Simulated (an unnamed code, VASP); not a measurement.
**Ge6H (H-terminated Ge(111)) in two plane-wave programs**

Wanted: the spread between two codes on one cell, functional and k mesh. The structure shown is the end of the VASP relaxation below.

Program: the unnamed code. Level of theory: plane waves, with VASP 6.6.1 beside it; single point at PBE and band structure at PBE. Results are calculated unless marked as measured.

## Step 1: Set-up

The cell holds 14 atoms: 12 Ge and 2 H. Its edges and angles: a = 4.093 Å, b = 4.093 Å, c = 36.667 Å, α = 90.0°, β = 90.0°, γ = 60.0°. It derives from Ge. As first built, before any earlier steps moved the atoms: 12 layers of Ge at this functional's lattice, H on top and H below. Vacuum lies along c.

## Step 2: VASP: relaxation, PBE

This run makes the geometry at which the two programs are then compared.

Lines of VASP's logs that name or quote its potential files are left out.

INCAR reads:

```
SYSTEM = Ge6H
PREC = Normal
ENCUT = 320
EDIFF = 1E-05
NELM = 120
ISMEAR = 0
SIGMA = 0.03
LREAL = Auto
ALGO = Fast
GGA = PE
NBANDS = 39
LORBIT = 11
LWAVE = .FALSE.
LCHARG = .FALSE.
KPAR = 4
IBRION = 2
NSW = 60
ISIF = 2
EDIFFG = -0.03
POTIM = 0.4
MAXMIX = 40
IDIPOL = 3
LDIPOL = .TRUE.
DIPOL = 0.5 0.5 0.5
```

POSCAR reads:

```
Ge6H
1.0
    4.0934265369      0.0000000000      0.0000000000
    2.0467132684      3.5450113694      0.0000000000
    0.0000000000      0.0000000000     36.6669110510
Ge H
12 2
Direct
    0.0000000000      0.0000000000      0.2607255300
    0.3333333300      0.3333333300      0.2835135800
    0.3333333300      0.3333333300      0.3518777100
    0.6666666700      0.6666666700      0.3746657600
    0.6666666700      0.6666666700      0.4430298900
    0.0000000000      0.0000000000      0.4658179300
    0.0000000000      0.0000000000      0.5341820700
    0.3333333300      0.3333333300      0.5569701100
    0.3333333300      0.3333333300      0.6253342400
    0.6666666700      0.6666666700      0.6481222900
    0.6666666700      0.6666666700      0.7164864200
    0.0000000000      0.0000000000      0.7392744700
    0.0000000000      0.0000000000      0.2181803600
    0.0000000000      0.0000000000      0.7818196400
```

KPOINTS reads:

```
Automatic mesh
0
Gamma
9 9 1
0 0 0
```

The projector-augmented-wave data sets are Ge and H (PBE family, release 64).

Run with:

```console
> mpirun -np 4 vasp_std
```

Numbers of over 12 decimals in the logs are rounded to 6 here.

Log:

```text
[banner, memory and clock lines left out]
running    4 mpi-ranks, on    1 nodes
 distrk:  each k-point on    1 cores,    4 groups
 distr:  one band on    1 cores,    1 groups

 POSCAR found type information on POSCAR GeH
 POSCAR found :  2 types and      14 ions
 LDA part: xc-table for (Slater+PW92), standard interpolation
 POSCAR, INCAR and KPOINTS ok, starting setup
 FFT: planning ... GRIDC
 FFT: planning ... GRID_SOFT
 FFT: planning ... GRID
 WAVECAR not read
 entering main loop
       N       E                     dE             d eps       ncg     rms          rms(c)
DAV:   1     0.190083234020E+03    0.19008E+03   -0.12784E+04   936   0.658E+02
DAV:   2    -0.398853547260E+02   -0.22997E+03   -0.22049E+03  1328   0.141E+02
DAV:   3    -0.603872807729E+02   -0.20502E+02   -0.20207E+02  1177   0.451E+01
DAV:   4    -0.609502214013E+02   -0.56294E+00   -0.56031E+00  1249   0.819E+00
DAV:   5    -0.609644177378E+02   -0.14196E-01   -0.14183E-01  1228   0.121E+00    0.799E+00
RMM:   6    -0.603435351755E+02    0.62088E+00   -0.31125E-01   936   0.170E+00    0.475E+00
RMM:   7    -0.600642964526E+02    0.27924E+00   -0.75642E-01   948   0.285E+00    0.589E-01
RMM:   8    -0.600605709395E+02    0.37255E-02   -0.52066E-02   953   0.946E-01    0.308E-01
RMM:   9    -0.600599744059E+02    0.59653E-03   -0.23828E-02   968   0.483E-01    0.119E-01
RMM:  10    -0.600599538952E+02    0.20511E-04   -0.34643E-03  1003   0.192E-01    0.716E-02
RMM:  11    -0.600595058468E+02    0.44805E-03   -0.20086E-03   940   0.133E-01    0.304E-02
RMM:  12    -0.600597897008E+02   -0.28385E-03   -0.56023E-04   977   0.609E-02    0.205E-02
RMM:  13    -0.600601910532E+02   -0.40135E-03   -0.16322E-04   886   0.380E-02    0.119E-02
RMM:  14    -0.600605671897E+02   -0.37614E-03   -0.89659E-05   795   0.248E-02    0.504E-03
RMM:  15    -0.600607224161E+02   -0.15523E-03   -0.40159E-05   739   0.140E-02    0.310E-03
RMM:  16    -0.600608131771E+02   -0.90761E-04   -0.11082E-05   659   0.835E-03    0.143E-03
RMM:  17    -0.600608361834E+02   -0.23006E-04   -0.34077E-06   518   0.441E-03    0.941E-04
RMM:  18    -0.600608475412E+02   -0.11358E-04   -0.11478E-06   441   0.324E-03    0.470E-04
RMM:  19    -0.600608554061E+02   -0.78649E-05   -0.25847E-07   359   0.266E-03
   1 F= -.60060855E+02 E0= -.60060671E+02  d E =-.600609E+02
[... from here on, the cycles between the ionic steps are left out ...]
   2 F= -.60071033E+02 E0= -.60070835E+02  d E =-.101781E-01
   3 F= -.60071153E+02 E0= -.60070959E+02  d E =-.102979E-01
   4 F= -.60073222E+02 E0= -.60073023E+02  d E =-.206858E-02
   5 F= -.60076197E+02 E0= -.60075971E+02  d E =-.504367E-02
   6 F= -.60076247E+02 E0= -.60076016E+02  d E =-.509350E-02
   7 F= -.60077131E+02 E0= -.60076937E+02  d E =-.884572E-03
   8 F= -.60077231E+02 E0= -.60077052E+02  d E =-.983816E-03
   9 F= -.60077838E+02 E0= -.60077653E+02  d E =-.607341E-03
  10 F= -.60077860E+02 E0= -.60077674E+02  d E =-.629694E-03
 curvature:  -1.68 expect dE=-0.292E-03 dE for cont linesearch -0.181E-06
 trial: gam= 0.11073 g(F)=  0.174E-03 g(S)=  0.000E+00 ort = 0.103E-04 (trialstep = 0.183E+01)
 search vector abs. value=  0.188E-03
 bond charge predicted
       N       E                     dE             d eps       ncg     rms          rms(c)
DAV:   1    -0.600779240848E+02   -0.66618E-04   -0.61943E-03   985   0.281E-01    0.263E-02
RMM:   2    -0.600779608132E+02   -0.36728E-04   -0.45188E-04   937   0.744E-02    0.241E-02
RMM:   3    -0.600779778444E+02   -0.17031E-04   -0.58242E-05   773   0.269E-02    0.209E-02
RMM:   4    -0.600779708198E+02    0.70247E-05   -0.17465E-05   632   0.132E-02
  11 F= -.60077971E+02 E0= -.60077769E+02  d E =-.110499E-03
 trial-energy change:   -0.000110  1 .order   -0.000107   -0.000319    0.000106
 step:   1.3725(harm=  1.3725)  dis= 0.00160  next Energy=   -60.077980 (dE=-0.120E-03)
 reached required accuracy - stopping structural energy minimisation
```

Parts of OUTCAR (step 2):

```text
ion  position               nearest neighbor table
   1  0.000  0.000  0.261-  13 1.56   2 2.51   2 2.51   2 2.51
   2  0.333  0.333  0.284-   3 2.51   1 2.51   1 2.51   1 2.51
   3  0.333  0.333  0.352-   2 2.51   4 2.51   4 2.51   4 2.51
   4  0.667  0.667  0.375-   5 2.51   3 2.51   3 2.51   3 2.51
   5  0.667  0.667  0.443-   4 2.51   6 2.51   6 2.51   6 2.51
   6  0.000  0.000  0.466-   5 2.51   5 2.51   5 2.51   7 2.51
   7  0.000  0.000  0.534-   8 2.51   8 2.51   8 2.51   6 2.51
   8  0.333  0.333  0.557-   9 2.51   7 2.51   7 2.51   7 2.51
   9  0.333  0.333  0.625-   8 2.51  10 2.51  10 2.51  10 2.51
  10  0.667  0.667  0.648-  11 2.51   9 2.51   9 2.51   9 2.51
  11  0.667  0.667  0.716-  10 2.51  12 2.51  12 2.51  12 2.51
  12  0.000  0.000  0.739-  14 1.56  11 2.51  11 2.51  11 2.51
  13  0.000  0.000  0.218-   1 1.56
  14  0.000  0.000  0.782-  12 1.56

  LATTYP: Found a hexagonal cell.
 ALAT       =     4.0934265368
 C/A-ratio  =     8.9575104674

 Subroutine GETGRP returns: Found 12 space group operations
 (whereof 12 operations were pure point group operations)

The static configuration has the point symmetry D_3d.

 Found     12 irreducible k-points:

   k-points           NKPTS =     12   k-points in BZ     NKDIM =     12   number of bands    NBANDS=     39

   dimension x,y,z NGX =    18 NGY =   18 NGZ =  160
   dimension x,y,z NGXF=    36 NGYF=   36 NGZF=  320

   ENCUT  =  320.0 eV  23.52 Ry    4.85 a.u.   5.97  5.97 53.48*2*pi/ulx,y,z

   NELECT =      50.0000    total number of electrons

 k-points in reciprocal lattice and weights: Automatic mesh
   0.00000000  0.00000000  0.00000000       0.012
   0.11111111  0.00000000  0.00000000       0.074
   0.22222222  0.00000000  0.00000000       0.074
   0.33333333  0.00000000  0.00000000       0.074
   0.44444444  0.00000000  0.00000000       0.074
   0.22222222  0.11111111  0.00000000       0.074
   0.33333333  0.11111111  0.00000000       0.148
   0.44444444  0.11111111  0.00000000       0.148
  -0.44444444  0.11111111  0.00000000       0.074
   0.44444444  0.22222222  0.00000000       0.074
  -0.44444444  0.22222222  0.00000000       0.148
  -0.33333333  0.33333333  0.00000000       0.025

 dipolmoment           0.000000      0.000000     -0.000000 electrons x Angstroem

 average (electrostatic) potential at core
       1 -36.7939       2 -36.8400       3 -36.8573       4 -36.8656       5 -36.8522
       6 -36.8546       7 -36.8546       8 -36.8522       9 -36.8656      10 -36.8573
      11 -36.8400      12 -36.7939      13 -37.1063      14 -37.1063

 E-fermi :  -0.1860

 k-point     1 :       0.0000    0.0000    0.0000
  band No.  band energies     occupation
    ...
     22      -0.4621      2.00000
     23      -0.4621      2.00000
     24      -0.2092      1.72603
     25      -0.2092      1.72602
     26      -0.1733      0.54794
     27      -0.0905      0.00001
     28       0.0130      0.00000
     29       0.1922      0.00000
     30       0.4413      0.00000
     31       0.5013      0.00000
    ...

 k-point     2 :       0.1111    0.0000    0.0000
  band No.  band energies     occupation
    ...
     21      -1.2946      2.00000
     22      -0.9863      2.00000
     23      -0.7757      2.00000
     24      -0.6693      2.00000
     25      -0.4075      2.00000
     26       0.8654      0.00000
     27       0.9687      0.00000
     28       1.0514      0.00000
     29       1.2016      0.00000
     30       1.3208      0.00000
    ...

 k-point     3 :       0.2222    0.0000    0.0000
  band No.  band energies     occupation
    ...
     21      -1.7917      2.00000
     22      -1.4624      2.00000
     23      -1.1562      2.00000
     24      -1.1252      2.00000
     25      -0.8523      2.00000
     26       0.7499      0.00000
     27       1.2026      0.00000
     28       1.3732      0.00000
     29       1.4106      0.00000
     30       1.4532      0.00000
    ...

  Total       -0.8975265     -0.8975265     -1.3179505      0.0000000      0.0000000     -0.0000000
  in kB       -2.7025822     -2.7025822     -3.9685396      0.0000000      0.0000000     -0.0000000
  external PRESSURE =      -3.1245680 kB  Pullay stress =       0.0000000 kB

  energy-cutoff  :      320.00
  volume of cell :      532.08
      direct lattice vectors                 reciprocal lattice vectors
     4.093426537  0.000000000  0.000000000     0.244294112 -0.141043271  0.000000000
     2.046713268  3.545011369  0.000000000     0.000000000  0.282086542  0.000000000
     0.000000000  0.000000000 36.666911051     0.000000000  0.000000000  0.027272546

 POSITION                                       TOTAL-FORCE (eV/Angst)
 -----------------------------------------------------------------------------------
      4.09343      0.00000      9.59591         0.000000     -0.000000     -0.016866
      2.04671      1.18167     10.38709        -0.000000      0.000000      0.006958
      2.04671      1.18167     12.88323         0.000000     -0.000000      0.011202
      4.09343      2.36334     13.71987        -0.000000      0.000000     -0.001465
      4.09343      2.36334     16.23020        -0.000000     -0.000000      0.012269
      0.00000      0.00000     17.07686        -0.000000      0.000000     -0.003167
      0.00000      0.00000     19.59005        -0.000000     -0.000000      0.003167
      2.04671      1.18167     20.43671        -0.000000     -0.000000     -0.012269
      2.04671      1.18167     22.94704        -0.000000     -0.000000      0.001465
      4.09343      2.36334     23.78368        -0.000000      0.000000     -0.011202
      4.09343      2.36334     26.27982        -0.000000     -0.000000     -0.006958
      0.00000      0.00000     27.07100         0.000000      0.000000      0.016866
      0.00000      0.00000      8.02112        -0.000000      0.000000      0.027847
      0.00000      0.00000     28.64579        -0.000000     -0.000000     -0.027847
 -----------------------------------------------------------------------------------
    total drift:                                0.000000     -0.000000     -0.000000

  FREE ENERGIE OF THE ION-ELECTRON SYSTEM (eV)
  ---------------------------------------------------
  free  energy   TOTEN  =       -60.0779708198 eV

  energy  without entropy=      -60.0775666290  energy(sigma->0) =      -60.07776872

 reached required accuracy - stopping structural energy minimisation

 vacuum level on the upper side and lower side of the slab         4.103         4.103

 total charge
# of ion       s       p       d       tot
------------------------------------------
    1        1.112   1.271   0.066   2.448
    2        1.125   1.221   0.053   2.399
    3        1.132   1.202   0.053   2.387
    4        1.135   1.194   0.053   2.382
    5        1.136   1.191   0.052   2.379
    6        1.137   1.189   0.052   2.378
    7        1.137   1.189   0.052   2.378
    8        1.136   1.191   0.052   2.379
    9        1.135   1.194   0.053   2.382
   10        1.132   1.202   0.053   2.387
   11        1.125   1.221   0.053   2.399
   12        1.112   1.271   0.066   2.448
   13        0.529   0.010   0.000   0.539
   14        0.529   0.010   0.000   0.539
--------------------------------------------------
tot         14.611  14.555   0.657  29.823

[... 3 further parts left out ...]
```

CONTCAR:

```
Ge6H
   1.00000000000000
     4.0934265369000000    0.0000000000000000    0.0000000000000000
     2.0467132684000000    3.5450113694000001    0.0000000000000000
     0.0000000000000000    0.0000000000000000   36.6669110509999996
  Ge              H
    12     2
Direct
     1.0000000000000000    0.0000000000000000    0.2617049720370374
     0.3333333300000021    0.3333333300000021    0.2832822904219595
     0.3333333300000021    0.3333333300000021    0.3513585218619392
     0.6666666699999979    0.6666666699999979    0.3741757417433828
     0.6666666699999979    0.6666666699999979    0.4426390032430632
     0.0000000000000000    0.0000000000000000    0.4657294368030033
     0.0000000000000000    0.0000000000000000    0.5342705631969967
     0.3333333300000021    0.3333333300000021    0.5573609967569370
     0.3333333300000021    0.3333333300000021    0.6258242582566171
     0.6666666699999979    0.6666666699999979    0.6486414781380607
     0.6666666699999979    0.6666666699999979    0.7167177095780407
     0.0000000000000000    0.0000000000000000    0.7382950279629625
     0.0000000000000000    0.0000000000000000    0.2187564406173915
     0.0000000000000000    0.0000000000000000    0.7812435593826084
```

The gap is under twice the smearing width, so the edge states are partly filled and the run can't tell a small gap from a semimetal. The data set Ge keeps the semicore shell frozen, which is cheaper and a little less accurate. The run keeps the 12 symmetry operations of its start, so it cannot find a distortion of lower symmetry.

(Continued in part 2 of 2.)

[Lines on the potential files, build, host, timing and source positions are cut from VASP's logs without a mark.]

[Logs are printed without paths, hosts, clocks, repeated set-up lines and the standing remarks that a program may print on its own settings, such as how far it seeks lower states.]

[Hosts, paths, dates, database ids (printed as entryN), source tags and the programs' standing remarks are cut or masked in the printed files.]
